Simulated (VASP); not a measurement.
```xyz
6
Lattice="3.3193 0.0000 0.0000 -1.6597 2.8746 0.0000 0.0000 0.0000 27.1481" Properties=species:S:1:pos:R:3 pbc="T T T"
Mo     1.6597     0.9582    10.1728
Mo     0.0000     1.9164    16.9753
Se     0.0000     1.9164    11.9279
Se     0.0000     1.9164     8.4177
Se     1.6597     0.9582    18.7304
Se     1.6597     0.9582    15.2203
```

Method: r2SCAN meta-GGA, VASP's PBE PAW potentials (set 64) (plane waves; VASP). Run with PREC = Normal, EDIFF = 1E-5, 400 eV cut-off, 12×12×1 Γ-centred mesh, Gaussian smearing of 0.050 eV, potentials Mo_sv Se.

**Question.** The ions and cell shape at fixed volume are relaxed. Give the cell that the relaxation ends in.

**Answer.** 
```xyz
6
Lattice="3.3225 0.0000 0.0000 -1.6613 2.8774 0.0000 0.0000 0.0000 27.0965" Properties=species:S:1:pos:R:3 pbc="T T T"
Mo     1.6613     0.9591    10.1482
Mo     0.0000     1.9182    16.9483
Se     0.0000     1.9182    11.8046
Se     0.0000     1.9182     8.4930
Se     1.6613     0.9591    18.6035
Se     1.6613     0.9591    15.2919
```

**Question.** How much energy does the relaxation gain?

**Answer.** The energy (σ→0) changes by -51.9 meV/atom, in 9 ionic steps.

| step | E(σ→0) (eV) | max force (eV/Å) | pressure (GPa) | volume (Å³) |
|---|---|---|---|---|
| 1 | -113.5370 | 1.358 | -1.52 | 259.04 |
| 2 | -113.7370 | 0.312 | -0.99 | 259.04 |
| 3 | -113.7876 | 0.370 | -1.89 | 259.04 |
| 4 | -113.7878 | 0.332 | -1.84 | 259.04 |
| 5 | -113.8144 | 0.161 | -1.28 | 259.04 |
| 6 | -113.8361 | 0.162 | -0.23 | 259.04 |
| 7 | -113.8471 | 0.105 | -0.29 | 259.04 |
| 8 | -113.8482 | 0.043 | -0.27 | 259.04 |
| 9 | -113.8484 | 0.021 | -0.18 | 259.04 |

The cell is a sheet with vacuum, built from MoSe2 (2H layered).
